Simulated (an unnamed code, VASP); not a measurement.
# ZnCl2 (1T-ZnCl2 monolayer): VASP beside the unnamed code

Wanted: the spread between two codes on one cell, functional and k mesh. Of the first pair: The structure shown is the start of the unnamed-code relaxation below; VASP solves that cell, so the two are compared at the walk's first step.

Program: the unnamed code. Level of theory: plane waves, with VASP 6.6.1 beside it; PBE. Results are calculated unless marked as measured.

### 1. The structure

The cell holds 3 atoms: 2 Cl and 1 Zn. Its edges and angles: a = 3.064 Å, b = 3.064 Å, c = 29.024 Å, α = 90.0°, β = 90.0°, γ = 120.0°. Vacuum lies along c. The height across the vacuum is the one that the program set for its solve, not the one typed.

### 2. The unnamed code: relaxation, PBE

The unnamed code runs on its default PAW (the set named soft_2) files.

The two programs are compared at the cell with which this relaxation starts, whose forces are those of its first step.

The input, input.yaml:

```yaml
crystal:
  lattice:
    - [3.064394, 0.0, 0.0]
    - [-1.532197, 2.6538430512, 0.0]
    - [0.0, 0.0, 18.6118428783]
  atoms:
    - { symbol: Cl, position: [0.6666666667, 0.3333333333, 0.4298338457] }
    - { symbol: Zn, position: [0.0, 0.0, 0.5] }
    - { symbol: Cl, position: [0.3333333333, 0.6666666667, 0.5701661543] }
  periodic: [true, true, false]
kpoints:
  mp_grid: { grid: [12, 12, 1] }
hamiltonian:
  xc: pbe
scf:
  occupations: { method: fermi_dirac, width: 0.05 }
relax:
  f_tol: 0.01
  max_steps: 90
  cell: {}
```

Launch:

```bash
$ dft run input.yaml --threads 2 --pin off --max-ram 4096MiB --backend cpu --events-out ev --progress --plain --runs-dir out
```

Numbers of over 12 decimals in the logs are rounded to 6 here.

Log:

```text
Warning: crystal.periodic: the lattice vector that does not repeat stood 0.000° off the slab's normal, 18.612 Å along it as the deck builds it. The run solves the slab on a vector along the normal, 29.024 Å long, with every atom where it was (on the deck's vector they left 16.00 Å outside them, and the widest stretch free of ions among them is 1.31 Å). A fractional position that the run reports is one of the run's ce [...]
crystal.periodic: the lattice vector that does not repeat stood 0.000° off the slab's normal, 18.612 Å along it as the deck builds it. The run solves the slab on a vector along the normal, 29.024 Å long, with every atom where it was (on the deck's vector they left 16.00 Å outside them, and the widest stretch free of ions among them is 1.31 Å). A fractional position that the run reports is one of the run's cell, which [...]
Engine: dft, x86_64-unknown-linux-gnu
Pseudopotentials: kind: paw
Pseudopotential: Cl, paw, valence charge 7, recommended cutoff 420 eV (normal), Cl.paw
Pseudopotential: Zn, paw, valence charge 12, recommended cutoff 420 eV (normal), Zn.paw
Functional definition: PBE
  parameter kappa = 0.804
  parameter beta = 0.066725
  exchange = pbe_x(kappa = kappa, mu = beta*pi^2/3)
  correlation = pbe_c(beta = beta)
Crystal: 3 atoms, lattice volume = 236.033 Å³
Basis set: ecut = 420 eV, 4573 PW (Γ), exchange–correlation on 48×48×400 points (8 copies of the dense FFT grid, shifted against one another)
Bands: 17, of which v1, the nominal top of the filled ones, is band 13 counted from 1 (12 counted from 0)
Symmetry: 12 space group operations
Space group: P-3m1 (ITA 164), of the structure as read, at distance tolerance 6.2e-5 Å
k-points: 19 of 144
Non-local potential: Cl, projectors of the file, l = 0: 2, l = 1: 2, l = 2: 2
Non-local potential: Zn, projectors of the file, l = 0: 2, l = 1: 2, l = 2: 3, l = 3: 1
PAW form: soft (Blöchl's): semilocal exchange-correlation on the pseudo side does not see the compensation charge
PAW one-centre angular grid: Cl, 110 points (default); XC on 64 Gauss nodes
PAW one-centre angular grid: Zn, 590 points (default); XC on 64 Gauss nodes
Initial density: superposition of atomic densities (neutral atoms: chi_scale 0, normalization atom), corrected by the library's trained network
Initial wavefunctions: pseudopotential atomic-orbital guess
Functional: x = pbe(κ = 0.804, μ = 0.219515), c = pbe(β = 0.066725)
SCF iter   1: F=—  HF=-5479.040321 eV  |F-HF|=—  |Δ(HF+E_count)|=         —  Δρ=2.66e-3  dr2=1.97e-2  ethr=1.77e-3  ⟨swp⟩=14.9  Hψ=3450  notcnv=0
preconditioner: auto → none  [insulator: Δε(μ)=4.676 eV  Ē_g=13.489 eV  σ=0.050 eV  W_gap=1.00  n_scr=16 (ndim 8)  ℏωp=12.3 eV  f_vac=0.782  D(μ)=0.00/eV (n_scr^D=0)  ε∞_Penn≈1.8]
[...]
SCF iter   9: F=-5481.284569 eV  HF=-5481.284568 eV  |F-HF|=1.14e-8  |Δ(HF+E_count)|=   5.22e-9  Δρ=7.40e-8  dr2=1.13e-11  ethr=1.00e-12  ⟨swp⟩=7.6  Hψ=2561  notcnv=0
SCF 7 converged in 9 iterations: F = -5481.284569 eV  dr2 = 1.13e-11
relax step   7: F+E_penalty+E_count = -5481.28456850 eV  Δ(F+E_penalty+E_count) = -2.638e-2 eV  max|allowed force component| = 6.247e-3 eV/Å  Δτ_max = 0.0000 Å  P = +0.479 N/m  Ω = 320.451 Å³  fix = [c, alpha, beta]  reactions: c +0.000 N/m  stress off target by 4.79e-1 N/m on what of the cell is left free  SCF on the basis re-selected at this cell (its energy is not comparable with the rows above)  (9 SCF iters)
[...]
relax step   8: F+E_penalty+E_count = -5481.28705306 eV  Δ(F+E_penalty+E_count) = -2.485e-3 eV  max|allowed force component| = 6.555e-3 eV/Å  Δτ_max = 0.0112 Å  P = +0.112 N/m  Ω = 324.811 Å³  energy of the carried Pulay correction = -2.679e-4 eV  fix = [c, alpha, beta]  reactions: c +0.000 N/m  (5 SCF iters, dr2 threshold 3.00e-7 eV, accepted)
[...]
relax step   9: F+E_penalty+E_count = -5481.28711618 eV  Δ(F+E_penalty+E_count) = -6.312e-5 eV  max|allowed force component| = 1.833e-3 eV/Å  Δτ_max = 0.0011 Å  P = +0.005 N/m  Ω = 325.858 Å³  energy of the carried Pulay correction = -3.325e-4 eV  fix = [c, alpha, beta]  reactions: c +0.000 N/m  (5 SCF iters, dr2 threshold 1.98e-8 eV, accepted)
[...]
relax step  10: F+E_penalty+E_count = -5481.28743748 eV  Δ(F+E_penalty+E_count) = -3.213e-4 eV  max|allowed force component| = 1.949e-3 eV/Å  Δτ_max = 0.0000 Å  P = +0.005 N/m  Ω = 325.858 Å³  fix = [c, alpha, beta]  reactions: c +0.000 N/m  stress off target by 5.16e-3 N/m on what of the cell is left free  SCF on the basis re-selected at this cell (its energy is not comparable with the rows above)  (7 SCF iters)
basis re-selected at this cell: Δ(F+E_penalty+E_count) = -3.213e-4 eV, ΔP = -0.000 N/m vs the last step (what re-selecting the basis moved, of the pressure what is left beyond the Pulay correction that the steps carried, after the strain that the cell walked since its last selection, with what the two solves' SCF thresholds leave and, on support functions, any second-order correction that the steps lacked; it is no measure of the basis error at this ecutwfc). The dense FFT grid was sized anew with the basis: this SCF ran on 25×25×200 points, the steps before it on 24×24×200, so part of this shift can come from that change (see relax.cell in the input reference). [rest of the remark cut]
SCF converged after 7 iterations
Free energy (F): -5481.287437 eV
Harris-Foulkes:  -5481.287437 eV  (|F-HF|=2.00e-8)
Internal energy: -5481.287437 eV  (E = F + TS)
E sigma→0 (E₀):  -5481.287437 eV
Fermi energy:    -5.577520 eV
--- Per-component energies (eV) ---
  E_band       = -323.519782
  E_kinetic    = 451.972595
  E_local      = -34810.856667  (includes V_loc(G=0)·N_el)
  E_nonlocal   = 676.595145
  E_hartree    = 17026.074156
  E_xc         = -349.454342
  E_vxc        = -293.528463  (∫ρ·V_xc dr)
  E_paw        = -3151.801636  (= ΣΔE_a)
  E_vpaw       = -399.850240  (= ΣTr[D̂ρ^β])
  E_aug_tail   = -0.000184  (compensation charges beyond the density's cutoff)
  E_ewald      = 14676.183497
  E_smearing   = -0.000000  (= −TS)
  E_closure    = -0.000000  (closes the sum)
  Σ components = -5481.287437   (vs F -5481.287437, Δ=0.00e0)
--- Forces (eV/Å), atoms counted from 1 ---
  atom   1  Cl     0.00000000    -0.00000000     0.00194944
  atom   2  Zn    -0.00000000     0.00000000     0.00000000
  atom   3  Cl    -0.00000000     0.00000000    -0.00194944
  max |Σ_I F_I| component: 1.05e-30 eV/Å
--- 2D stress c σ (N/m, compression-positive) ---
        0.005158       0.000000      -0.000000
        0.000000       0.005158       0.000000
       -0.000000       0.000000       0.000000
  P = ½ c Tr σ = 0.0052 N/m
--- Relaxed structure (8 steps of the walk, 8 accepted, 2 SCFs on fresh bases) ---
  F+E_penalty+E_count = -5481.28743748 eV   max|allowed force component| = 1.949e-3 eV/Å   (the final SCF, on the basis selected at the relaxed cell)
  cell:  # Å, volume = 325.8577 Å³
    - [3.600579, 0, 0]
    - [-1.800290, 3.118193, 0]
    - [0, 0, 29.023686]
  atoms:
    - { symbol: Cl, position: [0.666667, 0.333333, 0.273487] }
    - { symbol: Zn, position: [0, 0, 0.320632] }
    - { symbol: Cl, position: [0.333333, 0.666667, 0.367777] }
```

It took 16 s on 2 threads of Intel Xeon 6975P-C (Granite Rapids), shared host; peak memory 0.62 GiB.

Reading the cycles: dr2 is the Hartree energy of the density residual (eV), the measure of convergence; HF is the Harris–Foulkes estimate of the energy, which meets the free energy F at convergence.

### 3. VASP: single point, PBE, start cell, pair 1

The same cell, functional, mesh and smearing now go to VASP, with its own data sets.

Lines of VASP's logs that name or quote its potential files are left out.

The input, INCAR:

```
SYSTEM = ZnCl2
PREC = Accurate
ENCUT = 400
EDIFF = 1E-06
NELM = 120
ISMEAR = -1
SIGMA = 0.05
LREAL = .FALSE.
ALGO = Normal
GGA = PE
NBANDS = 19
LORBIT = 11
LWAVE = .FALSE.
LCHARG = .FALSE.
ISIF = 2
LDIPOL = .TRUE.
IDIPOL = 3
DIPOL = 0.5 0.5 0.321
LVHAR = .TRUE.
LASPH = .TRUE.
GGA_COMPAT = .FALSE.
EFERMI = MIDGAP
NELMDL = -8
```

The input, POSCAR:

```
ZnCl2
1.0
    3.0643940000      0.0000000000      0.0000000000
   -1.5321970000      2.6538430000      0.0000000000
    0.0000000000      0.0000000000     29.0236860000
Cl Zn
2 1
Direct
    0.6666666039      0.3333332077      0.2756369401
    0.3333333961      0.6666667923      0.3656269917
    0.0000000000      0.0000000000      0.3206319487
```

The input, KPOINTS:

```
Automatic mesh
0
Gamma
12 12 1
0 0 0
```

Potentials, in the order of the species: Cl and Zn (PBE family, release 64).

Launch:

```bash
$ mpirun -np 1 vasp_std
```

Log:

```text
[banner, memory and clock lines left out]
running    1 mpi-ranks, on    1 nodes
 distrk:  each k-point on    1 cores,    1 groups
 distr:  one band on    1 cores,    1 groups

 POSCAR found type information on POSCAR ClZn
 POSCAR found :  2 types and       3 ions
 LDA part: xc-table for (Slater+PW92), standard interpolation
 POSCAR, INCAR and KPOINTS ok, starting setup
 FFT: planning ... GRIDC
 FFT: planning ... GRID_SOFT
 FFT: planning ... GRID
 WAVECAR not read
 entering main loop
       N       E                     dE             d eps       ncg     rms          rms(c)
DAV:   1     0.201563997173E+03    0.20156E+03   -0.90099E+03   730   0.886E+02
DAV:   2     0.199372405440E+02   -0.18163E+03   -0.17249E+03  1010   0.223E+02
DAV:   3    -0.546185404054E+01   -0.25399E+02   -0.25348E+02   844   0.953E+01
DAV:   4    -0.614941848880E+01   -0.68756E+00   -0.68709E+00  1025   0.184E+01
DAV:   5    -0.616018528644E+01   -0.10767E-01   -0.10765E-01   949   0.215E+00
DAV:   6    -0.616062561807E+01   -0.44033E-03   -0.44032E-03  1068   0.387E-01
DAV:   7    -0.616064105482E+01   -0.15437E-04   -0.15437E-04   982   0.651E-02
DAV:   8    -0.616064188984E+01   -0.83502E-06   -0.83495E-06   980   0.145E-02    0.172E+01
DAV:   9    -0.576244195584E+01    0.39820E+00   -0.77960E-01  1046   0.330E+01    0.119E+01
DAV:  10    -0.579786627110E+01   -0.35424E-01   -0.14368E+00   880   0.826E+00    0.273E+00
DAV:  11    -0.573870389723E+01    0.59162E-01   -0.15275E-01   932   0.504E+00    0.119E+00
DAV:  12    -0.573659631411E+01    0.21076E-02   -0.11337E-01   907   0.392E+00    0.565E-01
DAV:  13    -0.573416910106E+01    0.24272E-02   -0.14390E-02   902   0.285E+00    0.512E-02
DAV:  14    -0.573418355640E+01   -0.14455E-04   -0.88564E-04   877   0.783E-01    0.429E-02
DAV:  15    -0.573421384727E+01   -0.30291E-04   -0.17099E-04   873   0.137E-01    0.181E-02
DAV:  16    -0.573422875795E+01   -0.14911E-04   -0.45270E-05   931   0.596E-02    0.170E-02
DAV:  17    -0.573424153376E+01   -0.12776E-04   -0.31188E-06   811   0.216E-02    0.885E-03
DAV:  18    -0.573425762105E+01   -0.16087E-04   -0.30519E-06   839   0.123E-02    0.164E-03
DAV:  19    -0.573426579077E+01   -0.81697E-05   -0.25665E-07   776   0.993E-03    0.162E-03
DAV:  20    -0.573428028410E+01   -0.14493E-04   -0.64762E-07   685   0.385E-03    0.203E-03
DAV:  21    -0.573428233705E+01   -0.20529E-05   -0.12981E-07   820   0.837E-03    0.862E-04
DAV:  22    -0.573428404213E+01   -0.17051E-05   -0.68891E-08   730   0.427E-03    0.907E-04
DAV:  23    -0.573428417188E+01   -0.12975E-06   -0.96646E-09   810   0.125E-03
   1 F= -.57342842E+01 E0= -.57342842E+01  d E =-.270717E-21
```

[end of part 1 of 2]

[Lines on the potential files, build, host, timing and source positions are cut from VASP's logs without a mark.]

[Logs are printed without paths, hosts, clocks, repeated set-up lines and the standing remarks that a program may print on its own settings, such as how far it seeks lower states.]

[Hosts, paths, dates, database ids (printed as entryN), source tags and the programs' standing remarks are cut or masked in the printed files.]

[VASP runs that did not converge can be left out without a line of their own.]
